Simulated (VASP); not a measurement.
Method: PW91 GGA, VASP's PBE PAW potentials (set 64) (plane waves; VASP).

VASP input:

**KPOINTS**
```
k-points along high-symmetry lines
15
Line-mode
Reciprocal
  0.000000   0.000000   0.000000 ! GAMMA
  0.500000   0.000000   0.500000 ! X

  0.500000   0.000000   0.500000 ! X
  0.625000   0.250000   0.625000 ! U

  0.375000   0.375000   0.750000 ! K
  0.000000   0.000000   0.000000 ! GAMMA

  0.000000   0.000000   0.000000 ! GAMMA
  0.500000   0.500000   0.500000 ! L

  0.500000   0.500000   0.500000 ! L
  0.500000   0.250000   0.750000 ! W

  0.500000   0.250000   0.750000 ! W
  0.500000   0.000000   0.500000 ! X
```

POSCAR:
```
Ca
3.8990470
  0.0000000000   0.7071067228   0.7071067228
  0.7071067228   0.0000000000   0.7071067228
  0.7071067228   0.7071067228   0.0000000000
Ca
1
Direct
  0.0000000000   0.0000000000   0.0000000000
```

### INCAR
```
SYSTEM = Ca
PREC = Accurate
ENCUT = 520
EDIFF = 1E-7
NELM = 100
ALGO = Normal
LREAL = .FALSE.
LASPH = .TRUE.
ISMEAR = 0
SIGMA = 0.05
GGA = 91
LWAVE = .FALSE.
LCHARG = .FALSE.
LORBIT = 11
ICHARG = 11
```

POTCAR, in this order: Ca_sv (PBE.64 set). Program: vasp_std. Read from the step before: CHGCAR.

The resulting files:

File OSZICAR:
```
       N       E                     dE             d eps       ncg     rms          rms(c)
DAV:   1     0.633635608251E+02    0.63364E+02   -0.50781E+03  1620   0.997E+02
DAV:   2    -0.695702273902E+00   -0.64059E+02   -0.63758E+02  1670   0.228E+02
DAV:   3    -0.203475094896E+01   -0.13390E+01   -0.13197E+01  2560   0.346E+01
DAV:   4    -0.208080793125E+01   -0.46057E-01   -0.46029E-01  2345   0.494E+00
DAV:   5    -0.208168179792E+01   -0.87387E-03   -0.87353E-03  2683   0.429E-01
DAV:   6    -0.208168415360E+01   -0.23557E-05   -0.23557E-05  2130   0.251E-02
DAV:   7    -0.208168418018E+01   -0.26580E-07   -0.26420E-07  2741   0.255E-03
   1 F= -.20816842E+01 E0= -.20804748E+01  d E =-.241886E-02
```

File OUTCAR:
```
 val. band max:        1.9541794891   @ k =   0.5000   0.3393   0.6607

 cond. band min:       1.9757386251   @ k =   0.3750   0.3750   0.7500



 k-point     1 :       0.0000    0.0000    0.0000
  band No.  band energies     occupation
      1     -39.9787      2.00000
      2     -20.9741      2.00000
      3     -20.9741      2.00000
      4     -20.9741      2.00000
      5      -2.0653      2.00000
      6       4.2649      0.00000
      7       4.2649      0.00000
      8       4.2649      0.00000
      9       5.3288      0.00000

 k-point     2 :       0.0357    0.0000    0.0357
  band No.  band energies     occupation
      1     -39.9784      2.00000
      2     -20.9758      2.00000
      3     -20.9747      2.00000
      4     -20.9747      2.00000
      5      -2.0359      2.00000
      6       4.2337      0.00000
      7       4.2764      0.00000
      8       4.2764      0.00000
      9       5.3363      0.00000

 k-point     3 :       0.0714    0.0000    0.0714
  band No.  band energies     occupation
      1     -39.9778      2.00000
      2     -20.9810      2.00000
      3     -20.9766      2.00000
      4     -20.9766      2.00000
      5      -1.9482      2.00000
      6       4.1442      0.00000
      7       4.3113      0.00000
      8       4.3113      0.00000
      9       5.2139      0.00000

 k-point     4 :       0.1071    0.0000    0.1071
  band No.  band energies     occupation
      1     -39.9766      2.00000
      2     -20.9894      2.00000
      3     -20.9798      2.00000
      4     -20.9798      2.00000
      5      -1.8035      2.00000
      6       4.0066      0.00000
      7       4.3699      0.00000
      8       4.3699      0.00000
      9       5.0733      0.00000

 k-point     5 :       0.1429    0.0000    0.1429
  band No.  band energies     occupation
      1     -39.9751      2.00000
      2     -21.0004      2.00000
      3     -20.9839      2.00000
      4     -20.9839      2.00000
...
```

The density is held fixed in this step and the k-points lie on lines, which don't sample the zone evenly. So its total energy and stress have no physical meaning, and its Fermi level and occupations aren't those of a regular mesh.

The crystal is Ca in the fcc structure. It was relaxed first. It is a metal: the "val. band max" and "cond. band min" lines only give levels on either side of this step's own Fermi level among the k-points sampled on the path, not the edges of a band gap.
